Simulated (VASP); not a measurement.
Input:

```
CELL_PARAMETERS angstrom
      0.00000     2.78454     2.78454
      2.79853     0.00000     2.78454
      2.79853     2.78454     0.00000
ATOMIC_POSITIONS crystal
  Ag 0.00000 0.00000 0.00000
  Cl 0.50000 0.50000 0.50000
```

These are PBE GGA, VASP's PBE PAW potentials (set 64) (plane waves; VASP) values and carry that method's errors. Run with 480 eV cut-off, 8×8×8 Γ-centred mesh, Gaussian smearing of 0.050 eV, potentials Ag Cl.

What does the run give for the energy per atom (σ→0)?

| Property | Value |
|---|---|
| energy per atom (σ→0) | -2.700 eV/atom |

Only differences to runs with the same potentials and settings are physical.

The compound is AgCl in the rock salt structure. This cell was strained or had an atom moved on purpose.
